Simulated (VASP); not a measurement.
Calculation: PBEsol GGA, VASP's PBE PAW potentials (set 64) (plane waves; VASP).

VASP input:

**KPOINTS**
```
K-points
0
gamma
  6 6 4
0 0 0
```

**INCAR**
```
SYSTEM=CdI2
PREC=Accurate; ENCUT=480; LREAL=.FALSE.
LASPH=.TRUE.
EDIFF=1E-7; NELM=100; ALGO=Normal
LMAXMIX=4
ISMEAR=0; SIGMA=0.05
GGA=PS
ISIF=2
LWAVE=.FALSE.; LCHARG=.FALSE.
```

**POSCAR**
```
CdI2
1
    2.1107182098    -3.6558714641     0.0000000000
    2.1107182098     3.6558714641     0.0000000000
    0.0000000000     0.0000000000     6.5794459087
Cd I
1 2
Direct
  1.0000000000   0.0000000000   0.0000000000
  0.3333330000   0.6666670000   0.2485938320
  0.6666670000   0.3333330000   0.7514061680
```

POTCAR, in this order: Cd I (PBE.64 set). Program: vasp_std.

Without a dispersion term in the relaxation, distances and binding between the weakly bound layers, chains or molecules are unreliable, and so is what depends on them.

Problem. Estimate the energy per atom (σ→0), pressure.

Solution. 
The energy per atom (σ→0) is -2.113 eV/atom. The pressure comes out as 1.78 GPa.

**OSZICAR**
```
...
DAV:   8    -0.633915340948E+01    0.20461E-02   -0.37527E-02   881   0.242E+00    0.461E-01
DAV:   9    -0.633889498685E+01    0.25842E-03   -0.30452E-03  1012   0.678E-01    0.166E-01
DAV:  10    -0.633889312709E+01    0.18598E-05   -0.29577E-04   904   0.176E-01    0.343E-02
DAV:  11    -0.633889553539E+01   -0.24083E-05   -0.17395E-05  1013   0.385E-02    0.162E-02
DAV:  12    -0.633889604316E+01   -0.50777E-06   -0.14211E-06  1037   0.116E-02    0.927E-03
DAV:  13    -0.633889625431E+01   -0.21115E-06   -0.61547E-07   927   0.683E-03    0.965E-04
DAV:  14    -0.633889621500E+01    0.39311E-07   -0.42669E-08   535   0.264E-03
   1 F= -.63388962E+01 E0= -.63388962E+01  d E =-.192470E-15
```

The compound is CdI2 in the 1T layered structure. This cell was strained or had an atom moved on purpose.
